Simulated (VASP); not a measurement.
# LiSiP (Cmmm) in VASP: notebook

One crystal, LiSiP, is run at these levels: PBE, HSE06+D3(BJ); tasks: relaxation of cell and atoms, single point.

Everything below comes from runs of VASP 6.6.1. Logs are shortened: lines on timing, memory, paths and dates and some standing lists are left out, and cuts for length are marked.

## 1. The crystal as given

The structure is orthorhombic, space group Cmmm (No. 65). Conventional cell: a = 4.058 Å, b = 4.320 Å, c = 5.445 Å, α = 90.00°, β = 90.00°, γ = 90.00°. Li (site symmetry mmm) has 2 Si at 2.72 Å and 4 Li at 2.96 Å as nearest neighbours. Si (site symmetry mmm) is surrounded by 4 P at 2.03 to 2.16 Å. P (site symmetry mmm) is surrounded by 4 Si at 2.03 to 2.16 Å.

The cell was built by a generator and needn't be a form met in nature.

## 2. Relaxation of cell and atoms, PBE

The input, INCAR:

```
SYSTEM = LiSiP
PREC = Accurate
ENCUT = 600
EDIFF = 1E-6
ISMEAR = 0
SIGMA = 0.05
LREAL = .FALSE.
LASPH = .TRUE.
NELM = 100
ALGO = Normal
ISIF = 3
LWAVE = .FALSE.
LCHARG = .FALSE.
GGA = PE
IBRION = 2
NSW = 40
EDIFFG = -0.01
```

The input, KPOINTS:

```
Automatic mesh
0
G
  9 9 5
  0 0 0
```

The input, POSCAR:

```
LiSiP
1.0
    2.0288322600     -2.1599019800      0.0000000000
    2.0288322600      2.1599019800      0.0000000000
    0.0000000000      0.0000000000      5.4450453500
Li Si P
1 1 1
Direct
    0.5000000000      0.5000000000      0.5000000000
    0.5000000000      0.5000000000      0.0000000000
    0.0000000000      0.0000000000      0.0000000000
```

Potentials or basis: VASP PAW PBE potentials, release 64 (Li_sv, Si, P).

Command:

```bash
cat potpaw_PBE.64/Li_sv/POTCAR potpaw_PBE.64/Si/POTCAR potpaw_PBE.64/P/POTCAR > POTCAR
mpirun -np 1 vasp_std > vasp.out
```

OUTCAR:

```text
SYSTEM = LiSiP
   PREC = Accurate
   ENCUT = 600
   EDIFF = 1E-6
   ISMEAR = 0
   LREAL = .FALSE.
   LASPH = .TRUE.
   NELM = 100
   ISIF = 3
   GGA = PE
   IBRION = 2
   NSW = 40
   EDIFFG = -0.01

 ion  position               nearest neighbor table
   1  0.500  0.500  0.500-   2 2.72   2 2.72
   2  0.500  0.500  0.000-   3 2.03   3 2.03   3 2.16   3 2.16   1 2.72   1 2.72
   3  0.000  0.000  0.000-   2 2.03   2 2.03   2 2.16   2 2.16

  LATTYP: Found a base centered orthorhombic cell.
 ALAT       =     4.0576645200
 B/A-ratio  =     1.0646035272
 C/A-ratio  =     1.3419161005

  Lattice vectors:

 A1 = (   2.0288322600,  -2.1599019800,   0.0000000000)
 A2 = (   2.0288322600,   2.1599019800,   0.0000000000)
 A3 = (   0.0000000000,   0.0000000000,   5.4450453500)

Analysis of symmetry for initial positions (statically):
=====================================================================
 Subroutine PRICEL returns:
 Original cell was already a primitive cell.

 Routine SETGRP: Setting up the symmetry group for a
 base centered orthorhombic supercell.

 Subroutine GETGRP returns: Found  8 space group operations
 (whereof  8 operations were pure point group operations)
 out of a pool of  8 trial point group operations.

The static configuration has the point symmetry D_2h.

Analysis of symmetry for dynamics (positions and initial velocities):
=====================================================================
 Subroutine PRICEL returns:
 Original cell was already a primitive cell.

 Routine SETGRP: Setting up the symmetry group for a
 base centered orthorhombic supercell.

 Subroutine GETGRP returns: Found  8 space group operations
 (whereof  8 operations were pure point group operations)
 out of a pool of  8 trial point group operations.

The dynamic configuration has the point symmetry D_2h.

 Subroutine INISYM returns: Found  8 space group operations
 (whereof  8 operations are pure point group operations),
 and found     1 'primitive' translations

----------------------------------------------------------------------------------------

                                     Primitive cell

  volume of cell :      47.7212

  direct lattice vectors                    reciprocal lattice vectors
     2.028832260 -2.159901980  0.000000000     0.246447185 -0.231491987  0.000000000
     2.028832260  2.159901980  0.000000000     0.246447185  0.231491987  0.000000000
     0.000000000  0.000000000  5.445045350     0.000000000  0.000000000  0.183653200

  length of vectors
     2.963332061  2.963332061  5.445045350     0.338119439  0.338119439  0.183653200

  position of ions in fractional coordinates (direct lattice)
     0.500000000  0.500000000  0.500000000
     0.500000000  0.500000000  0.000000000
     0.000000000  0.000000000  0.000000000

  ion indices of the primitive-cell ions
   primitive index   ion index
                 1           1
                 2           2
                 3           3

----------------------------------------------------------------------------------------

 KPOINTS: Automatic mesh

Automatic generation of k-mesh.
 Grid dimensions read from file:
 generate k-points for:    9    9    5

 Generating k-lattice:

  Cartesian coordinates                     Fractional coordinates (reciprocal lattice)
     0.027383021 -0.025721332  0.000000000     0.111111111  0.000000000  0.000000000
     0.027383021  0.025721332  0.000000000     0.000000000  0.111111111  0.000000000
     0.000000000  0.000000000  0.036730640     0.000000000  0.000000000  0.200000000

  Length of vectors
     0.037568827  0.037568827  0.036730640

  Shift w.r.t. Gamma in fractional coordinates (k-lattice)
     0.000000000  0.000000000  0.000000000

 Subroutine IBZKPT returns following result:
 ===========================================

 Found     75 irreducible k-points:

 Following reciprocal coordinates:
            Coordinates               Weight
  0.000000  0.000000  0.000000      1.000000
  0.111111  0.000000  0.000000      4.000000
  0.222222  0.000000  0.000000      4.000000
  0.333333  0.000000  0.000000      4.000000
  0.444444  0.000000  0.000000      4.000000
  0.111111  0.111111  0.000000      2.000000
[... 16 lines left out ...]
 -0.333333  0.333333  0.000000      2.000000
  0.444444  0.444444  0.000000      2.000000
 [... further k-points ...]
   k-points           NKPTS =     75   k-points in BZ     NKDIM =     75   number of bands    NBANDS=     10
   number of dos      NEDOS =    301   number of ions     NIONS =      3
   total plane-waves  NPLWV =  27648
   dimension x,y,z NGX =    24 NGY =   24 NGZ =   48
   dimension x,y,z NGXF=    48 NGYF=   48 NGZF=   96
   ions per type =               1   1   1
   NGX,Y,Z   is equivalent  to a cutoff of  13.46, 13.46, 14.66 a.u.
   NGXF,Y,Z  is equivalent  to a cutoff of  26.93, 26.93, 29.31 a.u.
 SYSTEM =  LiSiP
   PREC   = accura    normal or accurate (medium, high low for compatibility)
   ISTART =      0    job   : 0-new  1-cont  2-samecut
   ICHARG =      2    charge: 1-file 2-atom 10-const
   ISPIN  =      1    spin polarized calculation?
   LNONCOLLINEAR =      F non collinear calculations
   LSORBIT =      F    spin-orbit coupling
   LASPH  =      T    aspherical Exc in radial PAW
   ENCUT  =  600.0 eV  44.10 Ry    6.64 a.u.   5.92  5.92 10.88*2*pi/ulx,y,z
   NELM   =    100;   NELMIN=  2; NELMDL= -5     # of ELM steps
   EDIFF  = 0.1E-05   stopping-criterion for ELM
   LREAL  =      F    real-space projection
   EDIFFG = -.1E-01   stopping-criterion for IOM
   NSW    =     40    number of steps for IOM
   IBRION =      2    ionic relax: 0-MD 1-quasi-New 2-CG
   NFREE  =      1    steps in history (QN), initial steepest desc. (CG)
   ISIF   =      3    stress and relaxation
   ISYM   =      2    0-nonsym 1-usesym 2-fastsym
   POTIM  = 0.5000    time-step for ionic-motion
   TEBEG  =    0.0;   TEEND  =   0.0 temperature during run
   PSTRESS=    0.0 pullay stress
   NELECT =      12.0000    total number of electrons
   NUPDOWN=      -1.0000    fix difference up-down
   EMIN   =  10.00;   EMAX   =-10.00  energy-range for DOS
   EFERMI =   0.00;   METHOD = LEGACY
   ISMEAR =     0;   SIGMA  =   0.05  broadening in eV -4-tet -1-fermi 0-gaus
   EFERMI_NEDOS =   21; number of points for ismear=-14 and -15
   IALGO  =     38    algorithm
   IMIX   =      4    mixing-type and parameters
     AMIX     =   0.40;   BMIX     =  1.00
     AMIX_MAG =   1.60;   BMIX_MAG =  1.00
  volume/ion in A,a.u.               =      15.91       107.35
  Fermi-wavevector in a.u.,A,eV,Ry     =   1.033312  1.952676 14.527391  1.067733
  Thomas-Fermi vector in A             =   2.167552
   LORBIT       =      0    0 simple, 1 ext, 2 COOP (PROOUT), +10 PAW based schemes
   GGA     = PE    functional components
   LHFCALC =     F    Hartree Fock is set to
   AEXX    =    0.0000 exact exchange contribution
   IVDW    =     0    specifies the selected vdW correction
   LEPSILON=     F    determine dielectric tensor
   LRPA    =     F    only Hartree local field effects (RPA)
 conjugate gradient relaxation of ions
 non-spin polarized calculation
 Gauss-broadening in eV      SIGMA  =   0.05
  energy-cutoff  :      600.00
  volume of cell :       47.72
 maximum number of plane-waves:      1628
   NGX = 11   NGY = 11   NGZ = 21

--------------------------------------- Ionic step        1  -------------------------------------------

 number of electron      12.0000000 magnetization

 Free energy of the ion-electron system (eV)
  ---------------------------------------------------
  ext. energy  EPLUGINS =         0.00000000
  ---------------------------------------------------
  free energy    TOTEN  =       -10.47091813 eV

  energy without entropy =      -10.46926468  energy(sigma->0) =      -10.47009141

------------------------ aborting loop because EDIFF is reached ----------------------------------------

  FORCE on cell =-STRESS in cart. coord.  units (eV):
  Direction    XX          YY          ZZ          XY          YZ          ZX
  --------------------------------------------------------------------------------------
  -------------------------------------------------------------------------------------
  Total       19.0776194     11.2104901     -0.8797167     -0.0000000      0.0000000      0.0000000
  in kB      640.5058219    376.3773665    -29.5353231     -0.0000000      0.0000000      0.0000000
  external PRESSURE =     329.1159551 kB  Pullay stress =       0.0000000 kB
[... 92 lines left out ...]
  FREE ENERGIE OF THE ION-ELECTRON SYSTEM (eV)
  ---------------------------------------------------
  free  energy   TOTEN  =       -12.1829619664 eV

  energy  without entropy=      -12.1790883615  energy(sigma->0) =      -12.18102516

 E-fermi :   4.2771     XC(G=0):  -8.4601

 val. band max:        4.2427984641   @ k =   0.4444   0.4444   0.4000
 cond. band min:       4.2830427629   @ k =   0.4444   0.1111   0.4000
 fundamental gap:      0.0402442988
 Fermi energy:         4.2771449429

 k-point     1 :       0.0000    0.0000    0.0000
  band No.  band energies     occupation
      1     -43.2988      2.00000
      2      -9.2475      2.00000
      3      -0.5028      2.00000
      4       1.6303      2.00000
      5       1.6750      2.00000
      6       2.6076      2.00000
      7       3.8836      2.00000
      8       6.8669      0.00000
      9       7.8432      0.00000
     10      12.4145      0.00000
[... 287 lines left out ...]
 k-point    24 :       0.4444    0.4444    0.0000
  band No.  band energies     occupation
      1     -43.2956      2.00000
      2      -5.5066      2.00000
      3      -2.8160      2.00000
      4      -2.1275      2.00000
      5      -1.0267      2.00000
      6       3.3923      2.00000
      7       4.2073      1.95184
      8       7.3706      0.00000
      9       7.9517      0.00000
     10       7.9721      0.00000

 [... further k-points ...]

[... ionic steps 4 to 14 ...]

--------------------------------------- Ionic step       15  -------------------------------------------

 number of electron      12.0000002 magnetization

------------------------ aborting loop because EDIFF is reached ----------------------------------------

  FORCE on cell =-STRESS in cart. coord.  units (eV):
  Direction    XX          YY          ZZ          XY          YZ          ZX
  --------------------------------------------------------------------------------------
  -------------------------------------------------------------------------------------
  Total       -0.0274391     -0.0360783     -0.0006230      0.0000000      0.0000000      0.0000000
  in kB       -0.7631756     -1.0034621     -0.0173287      0.0000000      0.0000000      0.0000000
  external PRESSURE =      -0.5946555 kB  Pullay stress =       0.0000000 kB
[... 59 lines left out ...]
  energy  without entropy=      -12.2735443468  energy(sigma->0) =      -12.27457321

--------------------------------------- Ionic step       17  -------------------------------------------

 number of electron      12.0000003 magnetization

 Free energy of the ion-electron system (eV)
  ---------------------------------------------------
  ext. energy  EPLUGINS =         0.00000000
  ---------------------------------------------------
  free energy    TOTEN  =       -12.27561479 eV

  energy without entropy =      -12.27357874  energy(sigma->0) =      -12.27459676

 E-fermi :   4.6888     XC(G=0):  -8.7175

 val. band max:        4.6560618737   @ k =   0.3333   0.0000   0.2000
 cond. band min:       4.7311530667   @ k =  -0.4444   0.1111   0.0000
 fundamental gap:      0.0750911931
 Fermi energy:         4.6887947160

 k-point     1 :       0.0000    0.0000    0.0000
  band No.  band energies     occupation
      1     -42.5170      2.00000
      2      -8.7947      2.00000
      3      -0.0007      2.00000
      4       1.9837      2.00000
      5       2.1438      2.00000
      6       3.0366      2.00000
      7       4.7459      0.10611
      8       7.2698      0.00000
      9       8.1811      0.00000
     10      12.8348      0.00000
[... 329 lines left out ...]
  FREE ENERGIE OF THE ION-ELECTRON SYSTEM (eV)
  ---------------------------------------------------
  free  energy   TOTEN  =       -12.2756147926 eV

  energy  without entropy=      -12.2735787357  energy(sigma->0) =      -12.27459676

 reached required accuracy - stopping structural energy minimisation
```

It took 2.9 min on 1 thread of AMD EPYC 9R14 (Zen 4), shared host; peak memory 0.17 GiB.

Results:

| Item | Value |
| --- | --- |
| Free energy | -12.2756 eV |
| Relaxed volume | 19.19 Å³/atom |
| Relaxed cell | a = 3.392 Å, b = 3.392 Å, c = 5.004 Å, α = 90.00°, β = 90.00°, γ = 89.49° |
| Space group after relaxing (to 0.05 Å) | Cmmm (No. 65) |
| Energy gained by relaxing | 601.6 meV/atom |
| Ionic steps | 17 |
| Pressure after relaxing | 0.0 GPa |
| Band gap on the k mesh | none (metal or under the smearing width) |

The path:
```
step  energy change (eV)  largest force (eV/Å)  pressure (GPa)  volume (Å³)
   1              0.0000                0.0000           32.91        47.72
   2             -1.3603                0.0000           -7.49        72.56
   3             -1.7120                0.0000           -1.15        61.11
   4             -1.7142                0.0000           -2.09        62.08
   5             -1.7145                0.0000           -1.80        61.77
   6             -1.7675                0.0000           -1.24        60.05
   7             -1.8040                0.0000           -0.13        57.83
   8             -1.8046                0.0000            0.08        57.44
   9             -1.8046                0.0000            0.04        57.53
  10             -1.8046                0.0000           -0.01        57.57
  11             -1.8047                0.0000           -0.05        57.61
  12             -1.8047                0.0000           -0.06        57.60
  13             -1.8047                0.0000           -0.06        57.60
  14             -1.8047                0.0000           -0.06        57.60
  15             -1.8047                0.0000           -0.06        57.60
  16             -1.8047                0.0000           -0.06        57.60
  17             -1.8047                0.0000           -0.02        57.57
```

Final structure:
```yaml
crystal:
  lattice:
    - [2.40900, -2.38780, 0.00000]
    - [2.40900, 2.38780, 0.00000]
    - [0.00000, 0.00000, 5.00378]
  atoms:
    - { symbol: Li, position: [0.50000, 0.50000, 0.50000] }
    - { symbol: Si, position: [0.50000, 0.50000, 0.00000] }
    - { symbol: P, position: [0.00000, 0.00000, 0.00000] }
```

Caveat: the cutoff is under 1.25 times the usual one of these potentials, so pressure, stress and relaxed cells hold a basis-set (Pulay) error; the volume moved by over 15 % at a fixed basis, so the end points are rough.

## 3. Single point, HSE06+D3(BJ)

POSCAR is that of step 2.

The input, INCAR.step1:

```
SYSTEM = LiSiP
  ALGO = Normal
  EDIFF = 1E-5
  ENCUT = 520
  GGA = PE
  ISIF = 2
  ISMEAR = -5
  LASPH = .True.
  LCHARG = .False.
  LREAL = .False.
  LWAVE = .True.
  NBANDS = 13
  NELM = 60
  PREC = Accurate
  SIGMA = 0.05
```

The input, INCAR.step2:

```
SYSTEM = LiSiP
  ALGO = Normal
  EDIFF = 1E-6
  ENCUT = 520
  GGA = PE
  HFSCREEN = 0.2
  ISIF = 2
  ISMEAR = -5
  ISTART = 1
  IVDW = 12
  LASPH = .True.
  LCHARG = .False.
  LHFCALC = .True.
  LREAL = .False.
  LWAVE = .False.
  NBANDS = 13
  NELM = 60
  PREC = Accurate
  PRECFOCK = Fast
  SIGMA = 0.05
  VDW_A1 = 0.383
  VDW_A2 = 5.685
  VDW_S6 = 1.0
  VDW_S8 = 2.31
```

The input, KPOINTS:

```
k-points
0
Gamma
  5 5 3
  0 0 0
```

Potentials or basis: VASP PAW PBE potentials, release 64 (Li_sv, Si, P).

Command:

```bash
cat potpaw_PBE.64/Li_sv/POTCAR potpaw_PBE.64/Si/POTCAR potpaw_PBE.64/P/POTCAR > POTCAR
cp INCAR.step1 INCAR
mpirun -np 1 vasp_std > vasp.out
cp INCAR.step2 INCAR
mpirun -np 1 vasp_std > vasp.out
```

Run time: 2.1 min. Hardware: 1 thread of AMD EPYC 9R14 (Zen 4), shared host; peak memory 0.24 GiB.

It converged, with:

| Item | Value |
| --- | --- |
| Free energy | -13.3912 eV |
| Band gap on the k mesh | none (metal or under the smearing width) |
| Dispersion energy per atom | -0.378 eV |

Levels at points of the mesh, in eV from the Fermi level:
```csv
k point,band 2,band 3,band 4,band 5,band 6,band 7,band 8,band 9,band 10,band 11
"(0.00, 0.00, 0.00)",-18.23,-7.59,-3.96,-2.59,-2.15,1.78,3.29,6.40,9.40,9.80
```

Caveat: the k mesh is coarse (spacing up to 0.42 Å⁻¹), so the values aren't converged, least of all with exact exchange; the cutoff is under 1.25 times the usual one of these potentials, so pressure, stress and relaxed cells hold a basis-set (Pulay) error; the pressure on the cell as given is tens of GPa; the PAW data sets were made with another functional, which shifts forces and pressure a little; pairwise dispersion overbinds metals, which lowers pressure and volume; tetrahedron occupations give inexact forces and stress in metals.

## 4. For comparison

An earlier run on the cell as given: functional PBE; potentials or basis VASP PAW PBE potentials, release 64 (Li_sv, Si, P); cutoff 520 eV; k mesh 9 × 9 × 5; occupations fermi-dirac, width 0.05 eV; no spin polarisation.

* Band gap on the k mesh: none (metal or under the smearing width)

## 5. The runs side by side

| task | level | cell | k mesh | cutoff (eV) | smearing | grid for exact exchange (PRECFOCK) | screening parameter | mesh quality | gap on the mesh (eV) |
| --- | --- | --- | --- | --- | --- | --- | --- | --- | --- |
| relaxation of cell and atoms | PBE | relaxed | 9 × 9 × 5 | 600 | gaussian 0.05 eV | - | - | not flagged | none |
| single point | HSE06+D3(BJ) | as given | 5 × 5 × 3 | 520 | tetrahedron | Fast | 0.2 1/A | coarse | none |
| single point | PBE | as given | 9 × 9 × 5 | 520 | fermi-dirac 0.05 eV | - | - | not flagged | none |

Alike in all rows: potentials or basis VASP PAW PBE potentials, release 64 (Li_sv, Si, P); no spin polarisation.

Caveats: some runs use coarse meshes; the cutoff is under 1.25 times the usual one of these potentials, so pressure, stress and relaxed cells hold a basis-set (Pulay) error; the pressure on the cell as given is tens of GPa (some runs); the volume moved by over 15 % at a fixed basis, so the end points are rough (some runs); the PAW data sets were made with another functional, which shifts forces and pressure a little (some runs); pairwise dispersion overbinds metals, which lowers pressure and volume (some runs); tetrahedron occupations give inexact forces and stress in metals (some runs).

Total energies depend on the potentials used, so only differences within one code and one set of settings carry meaning.
